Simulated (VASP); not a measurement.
All values below come from vdW-DF-cx, VASP's PBE PAW potentials (set 64) (plane waves; VASP 6.6.1).

VASP input:

File POSCAR:
```
Ga
1
    2.2209814606    -3.8161202151     0.0000000000
    2.2209814606     3.8161202151    -0.0000000000
    0.0000000000     0.0000000000     4.5383598345
Ga
4
Direct
  0.1555682725   0.8444317275   0.9178368123
  0.3444317275   0.6555682725   0.4178368123
  0.6555682725   0.3444317275   0.5821631877
  0.8444317275   0.1555682725   0.0821631877
```

KPOINTS:
```
k-points along high-symmetry lines
8
Line-mode
Reciprocal
  0.000000   0.000000   0.000000 ! GAMMA
 -0.500000   0.500000   0.000000 ! Y

 -0.500000   0.500000   0.000000 ! Y
 -0.337048   0.662952   0.000000 ! C_0

  0.337048   0.337048   0.000000 ! SIGMA_0
  0.000000   0.000000   0.000000 ! GAMMA

  0.000000   0.000000   0.000000 ! GAMMA
  0.000000   0.000000   0.500000 ! Z

  0.000000   0.000000   0.500000 ! Z
  0.337048   0.337048   0.500000 ! A_0

 -0.337048   0.662952   0.500000 ! E_0
 -0.500000   0.500000   0.500000 ! T

 -0.500000   0.500000   0.500000 ! T
 -0.500000   0.500000   0.000000 ! Y

  0.000000   0.000000   0.000000 ! GAMMA
 -0.000000   0.500000   0.000000 ! S

 -0.000000   0.500000   0.000000 ! S
 -0.000000   0.500000   0.500000 ! R

 -0.000000   0.500000   0.500000 ! R
  0.000000   0.000000   0.500000 ! Z

  0.000000   0.000000   0.500000 ! Z
 -0.500000   0.500000   0.500000 ! T
```

### INCAR
```
SYSTEM=Ga
PREC=Accurate; ENCUT=520; LREAL=.FALSE.
LASPH=.TRUE.; ICHARG=11
EDIFF=1E-7; NELM=100; ALGO=Normal
LMAXMIX=4
ISMEAR=0; SIGMA=0.05
GGA=CX; LUSE_VDW=.TRUE.; AGGAC=0.0
LWAVE=.FALSE.; LCHARG=.FALSE.; LORBIT=11
```

POTCAR, in this order: Ga_d (PBE.64 set). Program: vasp_std. Read from the step before: CHGCAR.

The run wrote:

File OSZICAR:
```
       N       E                     dE             d eps       ncg     rms          rms(c)
DAV:   1     0.372036421953E+03    0.37204E+03   -0.26473E+04  5524   0.322E+03
DAV:   2     0.443620227724E+02   -0.32767E+03   -0.32247E+03  5673   0.573E+02
DAV:   3     0.447619883103E+01   -0.39886E+02   -0.39409E+02  6184   0.154E+02
DAV:   4     0.332610968071E+01   -0.11501E+01   -0.11395E+01  6150   0.300E+01
DAV:   5     0.330045647940E+01   -0.25653E-01   -0.25639E-01  6706   0.446E+00
DAV:   6     0.329918516489E+01   -0.12713E-02   -0.12713E-02  7765   0.897E-01
DAV:   7     0.329917173601E+01   -0.13429E-04   -0.13429E-04  6841   0.912E-02
DAV:   8     0.329917136044E+01   -0.37557E-06   -0.37547E-06  7762   0.155E-02
DAV:   9     0.329917135628E+01   -0.41673E-08   -0.38894E-08  4255   0.169E-03
   1 F= 0.32991714E+01 E0= 0.33010987E+01  d E =-.385460E-02
```

### OUTCAR
```
 val. band max:        5.0090928150   @ k =  -0.0714   0.0714   0.5000

 cond. band min:       5.0183659592   @ k =   0.0481   0.0481   0.0000



 k-point     1 :       0.0000    0.0000    0.0000
  band No.  band energies     occupation
      1     -10.1446      2.00000
      2     -10.1297      2.00000
      3     -10.0895      2.00000
      4     -10.0764      2.00000
      5     -10.0694      2.00000
      6     -10.0378      2.00000
      7      -9.9791      2.00000
      8      -9.9213      2.00000
      9      -9.8880      2.00000
     10      -9.8748      2.00000
     11      -9.8669      2.00000
     12      -9.8650      2.00000
     13      -9.8432      2.00000
     14      -9.8130      2.00000
     15      -9.7804      2.00000
     16      -9.7292      2.00000
     17      -9.6755      2.00000
     18      -9.6745      2.00000
     19      -9.6355      2.00000
     20      -9.5644      2.00000
     21      -6.1259      2.00000
     22       0.7108      2.00000
     23       1.1687      2.00000
     24       3.3961      2.00000
     25       3.5211      2.00000
     26       4.2566      2.00000
     27       5.9856      0.00000
     28       6.0519      0.00000
     29       6.2131      0.00000
     30      10.2386      0.00000
     31      10.4267      0.00000

 k-point     2 :      -0.0714    0.0714    0.0000
  band No.  band energies     occupation
      1     -10.1474      2.00000
      2     -10.1275      2.00000
      3     -10.0867      2.00000
      4     -10.0827      2.00000
      5     -10.0680      2.00000
      6     -10.0400      2.00000
      7      -9.9839      2.00000
      8      -9.9245      2.00000
      9      -9.9035      2.00000
     10      -9.8938      2.00000
     11      -9.8459      2.00000
     12      -9.8401      2.00000
     13      -9.8387      2.00000
     14      -9.8141      2.00000
     15      -9.7736      2.00000
     16      -9.7331      2.00000
     17      -9.6760      2.00000
     18      -9.6758      2.00000
...
```

The density is held fixed in this step, so its total energy and stress have no physical meaning.

The crystal is Ga in the alpha structure, a metal. The "val. band max" and "cond. band min" lines only give the highest filled and lowest empty levels among the sampled k-points, so their small separation isn't a band gap. It was relaxed first.
